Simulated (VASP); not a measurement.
These are revPBE GGA, VASP's PBE PAW potentials (set 64) (plane waves; VASP 6.6.1) values and carry that method's errors.

VASP ran on this input.

File POSCAR:
```
Mg2Si
1
   -0.0000000000     3.2022305094     3.2022305094
    3.2022305094    -0.0000000000     3.2022305094
    3.2022305094     3.2022305094     0.0000000000
Mg Si
2 1
Direct
  0.2500000000   0.2500000000   0.2500000000
  0.7500000000   0.7500000000   0.7500000000
  0.0000000000   1.0000000000   0.0000000000
```

### KPOINTS
```
Automatic
0
gamma
6 6 6
```

**INCAR**
```
NELM=100   ! most electronic steps
LCHARG=.FALSE.
PREC=Accurate
ENCUT=520
EDIFF=1E-6   ! SCF stop (eV)
NSW=60   ! most ionic steps
EDIFFG=-0.02   ! ionic stop
ISIF=3
IBRION=2   ! conjugate gradients
LASPH=.TRUE.
ISMEAR=0   ! Gaussian
GGA=RE
SIGMA=0.05   ! width (eV)
LWAVE=.FALSE.
ALGO=Normal   ! blocked Davidson
LREAL=.FALSE.
SYSTEM=Mg2Si
```

POTCAR, in this order: Mg Si (PBE.64 set). Program: vasp_std.

The resulting files:

### OSZICAR
```
       N       E                     dE             d eps       ncg     rms          rms(c)
DAV:   1     0.596981039363E+01    0.59698E+01   -0.29632E+03   256   0.745E+02
DAV:   2    -0.866105532552E+01   -0.14631E+02   -0.13664E+02   392   0.648E+01
DAV:   3    -0.891970148213E+01   -0.25865E+00   -0.25865E+00   304   0.101E+01
DAV:   4    -0.892129539144E+01   -0.15939E-02   -0.15939E-02   456   0.933E-01
DAV:   5    -0.892129614115E+01   -0.74972E-06   -0.74956E-06   312   0.187E-02    0.382E+00
DAV:   6    -0.844802437495E+01    0.47327E+00   -0.11832E+00   288   0.454E+00    0.223E+00
DAV:   7    -0.838371370765E+01    0.64311E-01   -0.41173E-01   344   0.291E+00    0.988E-01
DAV:   8    -0.838558036565E+01   -0.18667E-02   -0.12576E-02   280   0.848E-01    0.268E-01
DAV:   9    -0.838561578453E+01   -0.35419E-04   -0.13326E-04   384   0.952E-02    0.185E-01
DAV:  10    -0.838578791464E+01   -0.17213E-03   -0.32897E-04   280   0.112E-01    0.685E-02
DAV:  11    -0.838578345355E+01    0.44611E-05   -0.55816E-06   336   0.141E-02    0.501E-02
DAV:  12    -0.838578146774E+01    0.19858E-05   -0.48295E-05   280   0.328E-02    0.802E-03
DAV:  13    -0.838578154985E+01   -0.82103E-07   -0.18326E-06   288   0.847E-03
   1 F= -.83857815E+01 E0= -.83857810E+01  d E =-.838578E+01
```

OUTCAR:
```
------------------------ aborting loop because EDIFF is reached ----------------------------------------
  FORCE on cell =-STRESS in cart. coord.  units (eV):
  Direction    XX          YY          ZZ          XY          YZ          ZX
  --------------------------------------------------------------------------------------
  Total       -0.0445364     -0.0445364     -0.0445364      0.0000000      0.0000000      0.0000000
  in kB       -1.0865196     -1.0865196     -1.0865196      0.0000000      0.0000000      0.0000000
  external PRESSURE =      -1.0865196 kB  Pullay stress =       0.0000000 kB
  volume of cell :       65.67
      direct lattice vectors                 reciprocal lattice vectors
     0.000000000  3.202230509  3.202230509    -0.156141164  0.156141164  0.156141164
     3.202230509  0.000000000  3.202230509     0.156141164 -0.156141164  0.156141164
     3.202230509  3.202230509  0.000000000     0.156141164  0.156141164 -0.156141164
  FREE ENERGIE OF THE ION-ELECTRON SYSTEM (eV)
  ---------------------------------------------------
  free  energy   TOTEN  =        -8.3857815498 eV

  energy  without entropy=       -8.3857803862  energy(sigma->0) =       -8.38578097

 reached required accuracy - stopping structural energy minimisation
```
(Selected blocks of OUTCAR.)

The compound is Mg2Si in the antifluorite structure. It was relaxed first. The start is the result of an earlier pass.
